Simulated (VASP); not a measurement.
VASP runs on MnI₂ (space group P-3m1) share one base input (PBEsol GGA, plane waves, VASP's PBE PAW potentials (set 64)) and change the settings named in each case.

File KPOINTS:
```
kpoints
0
Gamma
 5 5 3
```

POSCAR:
```
MnI2
4.168580
  1.0000000000   0.0000000000   0.0000000000
 -0.5000000000   0.8660253612   0.0000000000
  0.0000000000   0.0000000000   1.7143007931
Mn I
1 2
direct
  0.0000000000   0.0000000000   0.0000000000
  0.3333330000   0.6666670000   0.2308900000
  0.6666670000   0.3333330000   0.7691100000
```

### INCAR
```
LASPH=.TRUE.
PREC=Accurate
LORBIT=11   # lm-projected
LCHARG=.FALSE.
ALGO=Normal   # blocked Davidson
SYSTEM=MnI2
NELM=100   # most electronic steps
LWAVE=.FALSE.
ISPIN=2
LREAL=.FALSE.
LMAXMIX=4
GGA=PS   # PBEsol
EDIFF=1E-6   # SCF stop (eV)
ISIF=2   # forces and stress, cell fixed
SIGMA=0.05   # width (eV)
ISMEAR=-1
ENCUT=300
```

POTCAR, in this order: Mn_pv I (PBE.64 set). Program: vasp_std. The INCAR's line for the spin-polarised start is left out here.

```
change                                                                                                                                   E(σ→0) (eV/atom)  pressure (GPa)  largest force (eV/Å)
---------------------------------------------------------------------------------------------------------------------------------------  ----------------  --------------  --------------------
base run                                                                                                                                          -4.7379           -1.85                 0.247
GGA removed, POTCAR Mn_pv I (LDA.64 set)                                                                                                          -4.8032      (withheld)            (withheld)
GGA_COMPAT = .FALSE., ISPIN removed, ISYM = 0, LNONCOLLINEAR = .TRUE., LSORBIT = .TRUE., another spin-polarised start, program vasp_ncl           -4.8301      (withheld)            (withheld)
KPOINTS 3×3×2 Γ-centred mesh                                                                                                                      -4.6992           -1.38                 0.271
LDAU = .TRUE., LDAUJ = 0 0, LDAUL = 2 -1, LDAUTYPE = 2, LDAUU = 4.0 0                                                                             -4.3831           -0.59                 0.016
```

Task: Complete the blanks.

Result: 
- GGA_COMPAT = .FALSE., ISPIN removed, ISYM = 0, LNONCOLLINEAR = .TRUE., LSORBIT = .TRUE., another spin-polarised start, program vasp_ncl, pressure (GPa): -1.81
- GGA_COMPAT = .FALSE., ISPIN removed, ISYM = 0, LNONCOLLINEAR = .TRUE., LSORBIT = .TRUE., another spin-polarised start, program vasp_ncl, largest force (eV/Å): 0.235
- GGA removed, POTCAR Mn_pv I (LDA.64 set), pressure (GPa): -3.36
- GGA removed, POTCAR Mn_pv I (LDA.64 set), largest force (eV/Å): 0.412

Energies of different potentials or functionals have different zeros.  The runs start spin-polarised, and with one Mn per cell all Mn moments are aligned (ferromagnetic), whereas real MnI₂ has a helical antiferromagnetic order at low temperature. Unless said otherwise, spin-orbit coupling is left out, though it shifts the bands of the heavy elements here. At 300 eV the pressure can carry a Pulay error.

Left out are runs that ran out of time, are held back, or changed the cell or the kind of run, fixed moments of cells without a moment, rows past the twelfth, gaps on odd meshes, pressures of charged cells and columns that move by less than the noise.

The structure comes from a computed database's MnI2 entry (P-3m1); how it stands against other phases isn't given here. The cell was not relaxed at this level, forces remain on its atoms.
